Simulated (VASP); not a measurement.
All values below come from PBEsol GGA, VASP's PBE PAW potentials (set 64) (plane waves; VASP).

A VASP calculation is set up with these files.

**INCAR**
```
ALGO = Normal
DIPOL = 0.5 0.5 0.5
EDIFF = 1E-6
ENCUT = 400
GGA = PS
IDIPOL = 3
ISMEAR = 0
LASPH = T
LCHARG = F
LDIPOL = T
LMAXMIX = 4
LORBIT = 11
LREAL = F
LVHAR = T
LWAVE = F
NELM = 100
NELMIN = 4
PREC = Normal
SIGMA = 0.05
SYSTEM = SnTe(100) slab
```

**KPOINTS**
```
Automatic mesh
0
Gamma
5 5 1
0 0 0
```

**POSCAR**
```
SnTe(100) slab
1
    4.4445095747     0.0000000000     0.0000000000
    0.0000000000     4.4445095747     0.0000000000
    0.0000000000     0.0000000000    27.4890537514
Sn Te
4 4
Direct
  1.0000000000   0.5000000000   0.3356214467
  0.5000000000   1.0000000000   0.4366845084
  0.0000000000   0.5000000000   0.5633154916
  0.5000000000   1.0000000000   0.6643785533
  0.0000000000   0.5000000000   0.4432184963
  0.5000000000   1.0000000000   0.3279614232
  0.0000000000   0.5000000000   0.6720385768
  0.5000000000   0.0000000000   0.5567815037
```

POTCAR, in this order: Sn_d Te (PBE.64 set). Program: vasp_std. Read from the step before: WAVECAR.

What VASP printed:

File OSZICAR:
```
       N       E                     dE             d eps       ncg     rms          rms(c)
DAV:   1    -0.327710457603E+02   -0.32771E+02   -0.85539E-05   616   0.147E-01    0.158E-02
DAV:   2    -0.327710360064E+02    0.97538E-05   -0.21811E-05   640   0.100E-01    0.438E-03
DAV:   3    -0.327710357887E+02    0.21776E-06   -0.89810E-06   696   0.159E-02    0.558E-03
DAV:   4    -0.327710357404E+02    0.48318E-07   -0.54470E-07   400   0.669E-03
   1 F= -.32771036E+02 E0= -.32771036E+02  d E =-.285039E-15
```

### OUTCAR
```
------------------------ aborting loop because EDIFF is reached ----------------------------------------
  FORCE on cell =-STRESS in cart. coord.  units (eV):
  Direction    XX          YY          ZZ          XY          YZ          ZX
  --------------------------------------------------------------------------------------
  Total        0.4867083      0.4867083     -0.3479353      0.0000000      0.0000000      0.0000000
  in kB        1.4360575      1.4360575     -1.0266009      0.0000000      0.0000000      0.0000000
  external PRESSURE =       0.6151714 kB  Pullay stress =       0.0000000 kB
  volume of cell :      543.01
      direct lattice vectors                 reciprocal lattice vectors
     4.444509575  0.000000000  0.000000000     0.224996703  0.000000000  0.000000000
     0.000000000  4.444509575  0.000000000     0.000000000  0.224996703  0.000000000
     0.000000000  0.000000000 27.489053751     0.000000000  0.000000000  0.036378117
 POSITION                                       TOTAL-FORCE (eV/Angst)
 -----------------------------------------------------------------------------------
      0.00000      2.22225      9.22592         0.000000      0.000000      0.023709
      2.22225      0.00000     12.00404        -0.000000      0.000000     -0.017691
      0.00000      2.22225     15.48501         0.000000      0.000000      0.017691
      2.22225      0.00000     18.26314         0.000000      0.000000     -0.023709
      0.00000      2.22225     12.18366         0.000000      0.000000     -0.010543
      2.22225      0.00000      9.01535         0.000000     -0.000000      0.014580
      0.00000      2.22225     18.47370         0.000000     -0.000000     -0.014580
      2.22225      0.00000     15.30540        -0.000000     -0.000000      0.010543
 -----------------------------------------------------------------------------------
    total drift:                                0.000000      0.000000      0.000000
  FREE ENERGIE OF THE ION-ELECTRON SYSTEM (eV)
  ---------------------------------------------------
  free  energy   TOTEN  =       -32.7710357404 eV

  energy  without entropy=      -32.7710357404  energy(sigma->0) =      -32.77103574

 total charge

# of ion       s       p       d       tot
------------------------------------------
    1        1.358   0.758   9.981  12.097
    2        1.363   0.754   9.989  12.106
    3        1.363   0.754   9.989  12.106
    4        1.358   0.758   9.981  12.097
    5        1.382   1.962   0.032   3.376
    6        1.388   1.961   0.026   3.375
    7        1.388   1.961   0.026   3.375
    8        1.382   1.962   0.032   3.376
--------------------------------------------------
tot         10.983  10.869  40.057  61.909
```
(Selected blocks of OUTCAR.)

The cell is a thin slab with vacuum, built from SnTe (rock salt, which distorts at low temperature): (100) face.
